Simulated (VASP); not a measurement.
Here is the system:

```
CELL_PARAMETERS angstrom
      4.99714     0.00000     0.00000
     -2.49857     4.32765     0.00000
      0.00000     0.00000     5.99456
ATOMIC_POSITIONS crystal
  Pb 0.33333 0.66667 0.25000
  Pb 0.66667 0.33333 0.75000
  S  0.33333 0.66667 0.75000
  S  0.66667 0.33333 0.25000
```

Method: r2SCAN meta-GGA, VASP's PBE PAW potentials (set 64) (plane waves; VASP). Settings: 400 eV cut-off, 6×6×4 Γ-centred mesh, tetrahedra with Blöchl corrections, potentials Pb_d S.

Unless said otherwise, spin-orbit coupling is left out, though it shifts the bands of the heavy elements here.

Tabulate the total density of states (states/eV per cell) against energy (eV; zero at the valence-band maximum or, without a gap, the Fermi level).

(E (eV), DOS (states/eV)): (-9.95, 0.00); (-9.74, 0.00); (-9.43, 0.00); (-9.22, 0.00); (-8.91, 0.00); (-8.70, 0.00); (-8.38, 3.89); (-8.18, 4.62); (-7.86, 2.69); (-7.65, 2.32); (-7.34, 1.22); (-7.13, 0.68); (-6.92, 0.49); (-6.61, 0.29); (-6.40, 0.15); (-6.09, 0.01); (-5.88, 0.00); (-5.57, 0.00); (-5.36, 0.00); (-5.04, 0.00); (-4.84, 0.00); (-4.52, 0.09); (-4.31, 0.43); (-4.00, 2.07); (-3.79, 2.32); (-3.58, 2.96); (-3.27, 4.74); (-3.06, 3.96); (-2.75, 2.62); (-2.54, 3.78); (-2.22, 5.44); (-2.02, 5.75); (-1.70, 1.78); (-1.49, 1.64); (-1.18, 2.68); (-0.97, 2.91); (-0.76, 3.40); (-0.45, 1.22); (-0.24, 0.29); (0.07, 0.00); (0.28, 0.00); (0.59, 0.00); (0.80, 0.00); (1.12, 0.00); (1.32, 0.00); (1.64, 0.00); (1.85, 1.73); (2.16, 3.32); (2.37, 2.56); (2.58, 2.63); (2.89, 2.14); (3.10, 4.22); (3.41, 3.46); (3.62, 3.00); (3.93, 2.02); (4.14, 1.74); (4.46, 1.56); (4.67, 1.14); (4.98, 0.00); (5.19, 0.00)
Only 24 bands were computed for the 40 electrons, so the upper part of the conduction-band DOS is incomplete: its fall to zero near 5 eV is where the computed bands run out, not a gap.
Within 2 eV below the valence-band maximum the largest weight inside VASP's projection spheres is S p, then Pb s.

The structure was generated: PbS was put into the h-BN type (P6_3/mmc), which need not be its known phase. It was relaxed first, which changed the volume by -38 %.
